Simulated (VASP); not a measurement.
## Initial- and final-state core-level shifts of Ta3Ag7

Aim: how the core levels of Ta3Ag7 differ from atom to atom, with and without the screening of the hole.

Method: PBEsol; plane waves and PAW (Ta_pv, Ag), in the first sound run; inputs show where later runs differ, in VASP 6.6.1.

This is a report of a sequence of runs, with most program output left out.

### Step 1. The structure

The cell holds 20 atoms: 6 Ta and 14 Ag. Cell: a = 5.869 Å, b = 5.869 Å, c = 22.300 Å, α = 90.0°, β = 90.0°, γ = 90.0°. It derives from Ag. Ta replaces host atoms (three quarters in the top layer, both faces). Regions: layer 1, 4 atoms (1 Ag and 3 Ta); layer 2, 4 atoms (4 Ag); layer 3, 4 atoms (4 Ag); other layers, 8 atoms (5 Ag and 3 Ta). Vacuum lies along c.

### Step 2. Relaxation

The free atoms are relaxed first inside the given cell, which is kept (ISIF = 0), since local probes depend on the positions.

INCAR reads:

```
SYSTEM = Ta3Ag7
PREC = Normal
ENCUT = 330
EDIFF = 1E-05
NELM = 100
ISMEAR = 0
SIGMA = 0.1
LREAL = Auto
ALGO = Fast
GGA = PS
NBANDS = 136
LASPH = .TRUE.
LWAVE = .FALSE.
LCHARG = .FALSE.
NCORE = 8
IBRION = 2
NSW = 50
ISIF = 0
EDIFFG = -0.05
```

POSCAR reads:

```
Ta3Ag7
1.0
    5.8689862838      0.0000000000      0.0000000000
    0.0000000000      5.8689862838      0.0000000000
    0.0000000000      0.0000000000     22.3000000000
Ta Ag
6 14
Selective dynamics
Direct
    0.0000000000      0.0000000000      0.6860986550  T T T
    0.5000000000      0.0000000000      0.6860986550  T T T
    0.0000000000      0.5000000000      0.6860986550  T T T
    0.0000000000      0.0000000000      0.3139013450  T T T
    0.5000000000      0.0000000000      0.3139013450  T T T
    0.0000000000      0.5000000000      0.3139013450  T T T
    0.5000000000      0.5000000000      0.6860986550  T T T
    0.2500000000      0.2500000000      0.5930493270  T T T
    0.7500000000      0.2500000000      0.5930493270  T T T
    0.2500000000      0.7500000000      0.5930493270  T T T
    0.7500000000      0.7500000000      0.5930493270  T T T
    0.0000000000      0.0000000000      0.5000000000  F F F
    0.5000000000      0.0000000000      0.5000000000  F F F
    0.0000000000      0.5000000000      0.5000000000  F F F
    0.5000000000      0.5000000000      0.5000000000  F F F
    0.2500000000      0.2500000000      0.4069506730  T T T
    0.7500000000      0.2500000000      0.4069506730  T T T
    0.2500000000      0.7500000000      0.4069506730  T T T
    0.7500000000      0.7500000000      0.4069506730  T T T
    0.5000000000      0.5000000000      0.3139013450  T T T
```

KPOINTS reads:

```
Automatic mesh
0
Gamma
3 3 1
0 0 0
```

The projector-augmented-wave data sets are Ta_pv and Ag (PBE family, release 64).

Started as:

```console
$ mpirun -np 8 vasp_std
```

Wall time 1.8 min (8 MPI ranks of AMD EPYC 9R45, shared host); peak memory 0.99 GiB; 14 min of CPU time.

The PAW data sets were made with PBE, which is usual practice but a small mismatch for other functionals. The run keeps the 16 symmetry operations of its start, so it cannot find a distortion of lower symmetry.

The steps of the relaxation:

```
step  energy less that of the first step (eV)  largest force (eV/Å)
   1                                   0.0000                0.5917
   2                                  -0.0724                0.4363
   3                                  -0.1572                0.2498
   4                                  -0.1596                0.3082
   5                                  -0.2169                0.2810
   6                                  -0.3192                0.2545
   7                                  -0.3268                0.3670
   8                                  -0.3627                0.1602
   9                                  -0.3678                0.1030
  10                                  -0.3679                0.1293
  11                                  -0.3679                0.1310
  12                                  -0.3749                0.0903
  13                                  -0.3768                0.0871
  14                                  -0.3805                0.0721
  15                                  -0.3815                0.0398
```

The atoms that moved most (Å):

```
atom     dx     dy      dz  length
 Ta1  0.000  0.000  -0.260   0.260
 Ta4  0.000  0.000   0.260   0.260
 Ta6  0.000  0.000   0.235   0.235
 Ta5  0.000  0.000   0.235   0.235
 Ta3  0.000  0.000  -0.235   0.235
 Ta2  0.000  0.000  -0.235   0.235
 Ag7  0.000  0.000  -0.137   0.137
Ag20  0.000  0.000   0.137   0.137
```

Final coordinates:

```
Ta Ag
1.0
     5.86899    0.00000    0.00000
     0.00000    5.86899    0.00000
     0.00000    0.00000   22.30000
Ta Ag
6 14
Cartesian
  0.0000 0.0000 15.0401
  2.9345 0.0000 15.0651
  0.0000 2.9345 15.0651
  0.0000 0.0000 7.2599
  2.9345 0.0000 7.2349
  0.0000 2.9345 7.2349
  2.9345 2.9345 15.1631
  1.4830 1.4830 13.1088
  4.3860 1.4830 13.1088
  1.4830 4.3860 13.1088
  4.3860 4.3860 13.1088
  0.0000 0.0000 11.1500
  2.9345 0.0000 11.1500
  0.0000 2.9345 11.1500
  2.9345 2.9345 11.1500
  1.4830 1.4830 9.1912
  4.3860 1.4830 9.1912
  1.4830 4.3860 9.1912
  4.3860 4.3860 9.1912
  2.9345 2.9345 7.1369
```

Numbers from this step:

```yaml
free_energy_toten: -104.1601 eV
energy_at_zero_smearing: -104.1075 eV
fermi_energy: 1.112 eV
```

The forces on the free atoms are under 0.05 eV/Å.

### Step 3. Initial state

The cell without a hole gives, with ICORELEVEL = 1, the Kohn-Sham core levels of the initial state.

INCAR reads:

```
SYSTEM = Ta3Ag7
PREC = Normal
ENCUT = 330
EDIFF = 1E-05
NELM = 120
ISMEAR = 0
SIGMA = 0.1
LREAL = Auto
ALGO = Fast
GGA = PS
NBANDS = 136
LASPH = .TRUE.
LORBIT = 11
LWAVE = .FALSE.
LCHARG = .FALSE.
KPAR = 2
NCORE = 4
ICORELEVEL = 1
ISIF = 0
LVHAR = .TRUE.
```

POSCAR reads:

```
Ta3Ag7
1.0
    5.8689862838      0.0000000000      0.0000000000
    0.0000000000      5.8689862838      0.0000000000
    0.0000000000      0.0000000000     22.3000000000
Ta Ag
6 14
Direct
    0.0000000000      0.0000000000      0.6744421419
    0.5000000000      0.0000000000      0.6755665444
    0.0000000000      0.5000000000      0.6755665444
    0.0000000000      0.0000000000      0.3255578581
    0.5000000000      0.0000000000      0.3244334556
    0.0000000000      0.5000000000      0.3244334556
    0.5000000000      0.5000000000      0.6799618277
    0.2526886048      0.2526886048      0.5878381360
    0.7473113952      0.2526886048      0.5878381360
    0.2526886048      0.7473113952      0.5878381360
    0.7473113952      0.7473113952      0.5878381360
    0.0000000000      0.0000000000      0.5000000000
    0.5000000000      0.0000000000      0.5000000000
    0.0000000000      0.5000000000      0.5000000000
    0.5000000000      0.5000000000      0.5000000000
    0.2526886048      0.2526886048      0.4121618640
    0.7473113952      0.2526886048      0.4121618640
    0.2526886048      0.7473113952      0.4121618640
    0.7473113952      0.7473113952      0.4121618640
    0.5000000000      0.5000000000      0.3200381723
```

KPOINTS reads:

```
Automatic mesh
0
Gamma
4 4 1
0 0 0
```

Started as:

```console
$ mpirun -np 8 vasp_std
```

The job ended after 29 s (8 MPI ranks; peak memory 1.5 GiB).

These are scalar-relativistic Kohn-Sham levels of the ground state, with no core hole, so they are not binding energies.

This step gave:

- free energy (TOTEN): -104.0299 eV
- energy at zero smearing: -103.9636 eV
- Fermi energy: 1.075 eV

The two shallowest core shells; atoms whose shallowest level rounds to another's at 0.01 eV are left out. Core levels, by row:

```
atom  shell  level below the Fermi level (eV)
 Ta1     5s                             68.13
 Ta1     4f                             20.06
 Ta2     5s                             68.64
 Ta2     4f                              20.6
 Ag7     4s                             92.35
 Ag7     4p                             55.76
 Ag8     4s                             92.56
 Ag8     4p                             55.98
Ag12     4s                             91.98
Ag12     4p                             55.43
Ag13     4s                             92.15
Ag13     4p                             55.58
Ag15     4s                             92.16
Ag15     4p                             55.59
```

### Step 4. Core hole, atom Ag7, shell 3d

This step: final-state core hole with the electron kept at the Fermi level, PBEsol; plane waves and PAW (Ag, Ta_pv, Ag) (VASP 6.6.1).

System of this step: Ta3Ag7. The cell holds 20 atoms: 14 Ag and 6 Ta. Cell: a = 5.869 Å, b = 5.869 Å, c = 22.300 Å, α = 90.0°, β = 90.0°, γ = 90.0°. It derives from Ag. Ta replaces host atoms (three quarters in the top layer, both faces). Vacuum lies along c.

A core electron of Ag7 (3d) is moved to the Fermi level; this atom comes first in POSCAR as a species of its own.

Edit INCAR of step 3 so:

```diff
@@ -12,3 +12,2 @@
 LASPH = .TRUE.
-LORBIT = 11
 LWAVE = .FALSE.
@@ -17,4 +16,7 @@
 NCORE = 4
-ICORELEVEL = 1
+ICORELEVEL = 2
+CLNT = 1
+CLN = 3
+CLL = 2
+CLZ = 1
 ISIF = 0
-LVHAR = .TRUE.
```

Edit POSCAR of step 3 so:

```diff
@@ -5,5 +5,6 @@
     0.0000000000      0.0000000000     22.3000000000
-Ta Ag
-6 14
+Ag Ta Ag
+1 6 13
 Direct
+    0.5000000000      0.5000000000      0.6799618277
     0.0000000000      0.0000000000      0.6744421419
@@ -14,3 +15,2 @@
     0.0000000000      0.5000000000      0.3244334556
-    0.5000000000      0.5000000000      0.6799618277
     0.2526886048      0.2526886048      0.5878381360
```

KPOINTS is that of step 3.

The projector-augmented-wave data sets are Ag, Ta_pv and Ag (PBE family, release 64).

Started as:

```console
$ mpirun -np 8 vasp_std
```

Run time: 33 s. Hardware: 8 MPI ranks; peak memory 1.6 GiB; 4.3 min of CPU time.

This run has no spin polarisation.

Numbers from this step:

```
free energy (TOTEN)     : -279.9283 eV
energy at zero smearing : -279.8662 eV
Fermi energy            : 1.095 eV
```

This is the reference for holes on Ag.

### Step 5. Core hole, atom Ag8, shell 3d

The same hole on the next atom.

INCAR is that of step 4.

Edit POSCAR of step 4 so:

```diff
@@ -8,3 +8,3 @@
 Direct
-    0.5000000000      0.5000000000      0.6799618277
+    0.2526886048      0.2526886048      0.5878381360
     0.0000000000      0.0000000000      0.6744421419
@@ -15,3 +15,3 @@
     0.0000000000      0.5000000000      0.3244334556
-    0.2526886048      0.2526886048      0.5878381360
+    0.5000000000      0.5000000000      0.6799618277
     0.7473113952      0.2526886048      0.5878381360
```

KPOINTS is that of step 4.

Started as:

```console
$ mpirun -np 8 vasp_std
```

The job ended after 40 s (8 MPI ranks; peak memory 1.6 GiB; 5.2 min of CPU time).

Against the hole on Ag7 the energy differs by +0.24 eV.

### Step 6. Core hole, atom Ta3, shell 4f

This step: final-state core hole with the electron kept at the Fermi level, PBEsol; plane waves and PAW (Ta_pv, Ta_pv, Ag) (VASP 6.6.1).

System of this step: Ta3Ag7. The cell holds 20 atoms: 6 Ta and 14 Ag. Its edges and angles: a = 5.869 Å, b = 5.869 Å, c = 22.300 Å, α = 90.0°, β = 90.0°, γ = 90.0°. It derives from Ag. Ta replaces host atoms (three quarters in the top layer, both faces). Vacuum lies along c.

A core electron of Ta3 (4f) is moved to the Fermi level; this atom comes first in POSCAR as a species of its own.

Edit INCAR of step 5 so:

```diff
@@ -18,4 +18,4 @@
 CLNT = 1
-CLN = 3
-CLL = 2
+CLN = 4
+CLL = 3
 CLZ = 1
```

Edit POSCAR of step 5 so:

```diff
@@ -5,9 +5,8 @@
     0.0000000000      0.0000000000     22.3000000000
-Ag Ta Ag
-1 6 13
+Ta Ta Ag
+1 5 14
 Direct
-    0.2526886048      0.2526886048      0.5878381360
+    0.0000000000      0.5000000000      0.6755665444
     0.0000000000      0.0000000000      0.6744421419
     0.5000000000      0.0000000000      0.6755665444
-    0.0000000000      0.5000000000      0.6755665444
     0.0000000000      0.0000000000      0.3255578581
@@ -16,2 +15,3 @@
     0.5000000000      0.5000000000      0.6799618277
+    0.2526886048      0.2526886048      0.5878381360
     0.7473113952      0.2526886048      0.5878381360
```

KPOINTS is that of step 5.

The projector-augmented-wave data sets are Ta_pv, Ta_pv and Ag (PBE family, release 64).

Started as:

```console
$ mpirun -np 8 vasp_std
```

The job ended after 53 s (8 MPI ranks; peak memory 1.7 GiB; 6.9 min of CPU time).

This is the reference for holes on Ta.

### Step 7. Core hole, atom Ta2, shell 4f

INCAR is that of step 6.

Edit POSCAR of step 6 so:

```diff
@@ -8,5 +8,5 @@
 Direct
+    0.5000000000      0.0000000000      0.6755665444
+    0.0000000000      0.0000000000      0.6744421419
     0.0000000000      0.5000000000      0.6755665444
-    0.0000000000      0.0000000000      0.6744421419
-    0.5000000000      0.0000000000      0.6755665444
     0.0000000000      0.0000000000      0.3255578581
```

KPOINTS is that of step 6.

Started as:

```console
$ mpirun -np 8 vasp_std
```

Elapsed: 54 s, on 8 MPI ranks; peak memory 1.7 GiB.

Against the hole on Ta3 the energy differs by -0.00 eV.

### Step 8. Summary

This step: core-level shifts, PBEsol; plane waves and PAW (VASP 6.6.1).

This step runs nothing: it gathers the runs above.

A positive shift is a higher binding energy. Cost is wall time times ranks on a shared host. Core-level shifts:

```
atom   region  shell  Kohn-Sham level below the Fermi level (eV)  initial-state shift (eV)  final-state shift (eV)  shifts are from  cost (core minutes)
 Ag7  layer 1     3d                                       356.3                         0                       0              Ag7                  4.4
 Ag8  layer 2     3d                                       356.4                    0.1773                  0.2374              Ag7                 5.33
 Ta3  layer 1     4f                                        20.6                         0                       0              Ta3                 7.07
 Ta2  layer 1     4f                                        20.6                         0                -3.40e-7              Ta3                  7.2
```

### Step 9. Summary of results

```json
{"Ag8 3d (layer 2), from Ag7": "initial state +0.18 eV, final state +0.24 eV"}
```

What this shows: Against Ag7, Ag8 is shifted by +0.18 eV in the initial state and by +0.24 eV with the hole (energies extrapolated to zero smearing). Ta2 has the level of the reference atom in both states, as equivalent sites do. Only these atoms were given a hole, so other sites aren't ranked. The difference of the two pictures holds the screening of the hole, but also the cell's limits: holes repeat 5.9 Å apart, and the electron from the core stays in the cell. Cell size, mesh and smearing weren't varied between the hole runs, and no dipole correction was applied to the slab. On their mesh the free atoms carry forces of up to 0.14 eV/Å, since the relaxation used another. The other core electrons are frozen, spin-orbit splitting and multiplets are absent, and only shifts between atoms of one element are meaningful. Not tabulated here, as repeats of values shown or as unfit to read for their mesh, reference level or band range: core levels (core hole).

[Lines on the potential files, build, host, timing and source positions are cut from VASP's logs without a mark.]

[Logs are printed without paths, hosts, clocks, repeated set-up lines and the standing remarks that a program may print on its own settings, such as how far it seeks lower states.]

[Hosts, paths, dates, database ids (printed as entryN), source tags and the programs' standing remarks are cut or masked in the printed files.]
